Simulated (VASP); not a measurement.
All values below come from PBE GGA with spin-orbit coupling, VASP's PBE PAW potentials (set 64) (plane waves; VASP 6.6.1).

VASP input:

**INCAR**
```
SYSTEM = TiPt3
PREC = Accurate
ENCUT = 300
EDIFF = 1E-6
NELM = 100
ALGO = Normal
LREAL = .FALSE.
LASPH = .TRUE.
ISMEAR = 0
SIGMA = 0.1
GGA = PE
LMAXMIX = 6
LWAVE = .FALSE.
LCHARG = .FALSE.
ISIF = 2
LSORBIT = .TRUE.
LNONCOLLINEAR = .TRUE.
MAGMOM = 0.0 0.0 0.0 0.0 0.0 0.0 0.0 0.0 0.0 0.0 0.0 0.0
GGA_COMPAT = .FALSE.
LORBIT = 11
```

POSCAR:
```
TiPt3
3.924530
  1.0000000000   0.0000000000   0.0000000000
  0.0000000000   1.0000000000   0.0000000000
  0.0000000000   0.0000000000   1.0000000000
Ti Pt
1 3
Cartesian
  0.0000000000   0.0000000000   0.0000000000
  0.5000000000   0.5000000000   0.0000000000
  0.0000000000   0.5000000000   0.5000000000
  0.5000000000   0.0000000000   0.5000000000
```

KPOINTS:
```
Automatic mesh
0
Gamma
6 6 6
0 0 0
```

POTCAR, in this order: Ti_sv Pt (PBE.64 set). Program: vasp_ncl.

The run wrote:

OSZICAR:
```
       N       E                     dE             d eps       ncg     rms          rms(c)
DAV:   1     0.325845506088E+03    0.32585E+03   -0.14763E+04  2000   0.124E+03
DAV:   2     0.357904743566E+01   -0.32227E+03   -0.30850E+03  2134   0.375E+02
DAV:   3    -0.315696826143E+02   -0.35149E+02   -0.33803E+02  3180   0.113E+02
DAV:   4    -0.336388042620E+02   -0.20691E+01   -0.20486E+01  2760   0.245E+01
DAV:   5    -0.337267921058E+02   -0.87988E-01   -0.87851E-01  2760   0.455E+00    0.234E+01
DAV:   6    -0.319766217084E+02    0.17502E+01   -0.18910E+01  2852   0.327E+01    0.147E+01
DAV:   7    -0.315830703735E+02    0.39355E+00   -0.25376E+01  2822   0.342E+01    0.114E+01
DAV:   8    -0.308049193656E+02    0.77815E+00   -0.12207E+00  2648   0.970E+00    0.529E+00
DAV:   9    -0.306142999585E+02    0.19062E+00   -0.74988E-01  2924   0.559E+00    0.188E+00
DAV:  10    -0.306401993531E+02   -0.25899E-01   -0.13168E-01  3080   0.201E+00    0.159E+00
DAV:  11    -0.306182381530E+02    0.21961E-01   -0.55968E-02  2848   0.181E+00    0.514E-01
DAV:  12    -0.306172805925E+02    0.95756E-03   -0.26530E-03  3076   0.301E-01    0.293E-01
DAV:  13    -0.306164765187E+02    0.80407E-03   -0.21579E-03  2968   0.313E-01    0.583E-02
DAV:  14    -0.306164545945E+02    0.21924E-04   -0.27663E-04  3146   0.102E-01    0.195E-02
DAV:  15    -0.306164541784E+02    0.41612E-06   -0.86555E-06  2366   0.247E-02
   1 F= -.30616454E+02 E0= -.30613762E+02  d E =-.538340E-02  mag=    -0.0000    -0.0000    -0.0000
```

**OUTCAR**
```
------------------------ aborting loop because EDIFF is reached ----------------------------------------
  FORCE on cell =-STRESS in cart. coord.  units (eV):
  Direction    XX          YY          ZZ          XY          YZ          ZX
  --------------------------------------------------------------------------------------
  Total        1.3047256      1.3047256      1.3047256     -0.0000000      0.0000000     -0.0000000
  in kB       34.5833308     34.5833308     34.5833308     -0.0000000      0.0000000     -0.0000000
  external PRESSURE =      34.5833308 kB  Pullay stress =       0.0000000 kB
  volume of cell :       60.45
      direct lattice vectors                 reciprocal lattice vectors
     3.924530000  0.000000000  0.000000000     0.254807582  0.000000000  0.000000000
     0.000000000  3.924530000  0.000000000     0.000000000  0.254807582  0.000000000
     0.000000000  0.000000000  3.924530000     0.000000000  0.000000000  0.254807582
 POSITION                                       TOTAL-FORCE (eV/Angst)
 -----------------------------------------------------------------------------------
      0.00000      0.00000      0.00000         0.000000      0.000000      0.000000
      1.96226      1.96226      0.00000         0.000000      0.000000      0.000000
      0.00000      1.96226      1.96226         0.000000      0.000000      0.000000
      1.96226      0.00000      1.96226         0.000000      0.000000      0.000000
 -----------------------------------------------------------------------------------
    total drift:                                0.000000     -0.000000     -0.000000
  FREE ENERGIE OF THE ION-ELECTRON SYSTEM (eV)
  ---------------------------------------------------
  free  energy   TOTEN  =       -30.6164541784 eV

  energy  without entropy=      -30.6110707826  energy(sigma->0) =      -30.61376248

 total charge

# of ion       s       p       d       tot
------------------------------------------
    1        2.202   6.154   1.781  10.137
    2        0.694   0.676   8.028   9.398
    3        0.694   0.676   8.028   9.398
    4        0.694   0.676   8.028   9.398
--------------------------------------------------
tot          4.284   8.182  25.864  38.330

 magnetization (x)

# of ion       s       p       d       tot
------------------------------------------
    1        0.000   0.000   0.000   0.000
    2       -0.000   0.000   0.000   0.000
    3        0.000   0.000   0.000   0.000
    4       -0.000   0.000   0.000   0.000
--------------------------------------------------
tot          0.000   0.000   0.000   0.000

 magnetization (y)

# of ion       s       p       d       tot
------------------------------------------
    1        0.000   0.000  -0.000  -0.000
    2       -0.000   0.000   0.000   0.000
    3       -0.000   0.000  -0.000  -0.000
    4        0.000   0.000   0.000   0.000
--------------------------------------------------
tot         -0.000   0.000  -0.000  -0.000

 magnetization (z)

# of ion       s       p       d       tot
------------------------------------------
    1        0.000   0.000   0.000   0.000
    2        0.000  -0.000   0.000   0.000
    3        0.000   0.000  -0.000   0.000
    4       -0.000   0.000   0.000   0.000
--------------------------------------------------
tot          0.000  -0.000   0.000   0.000

 Ion:    1  E_soc:     -0.0132364

 Ion:    2  E_soc:     -0.7172877

 Ion:    3  E_soc:     -0.7172877

 Ion:    4  E_soc:     -0.7172877
```
(Selected blocks of OUTCAR.)

At this cut-off the stress carries a Pulay error, which pulls relaxed volumes low.

The structure comes from a computed database's TiPt3 entry; how it stands against other phases isn't given here. The cell was not relaxed at this level. The run is one of a series of settings (GGA_COMPAT = .FALSE., LNONCOLLINEAR = .TRUE., LSORBIT = .TRUE., MAGMOM = 0.0 0.0 0.0 0.0 0.0 0.0 0.0 0.0 0.0 0.0 0.0 0.0, program vasp_ncl against the base run), some of them coarse on purpose.
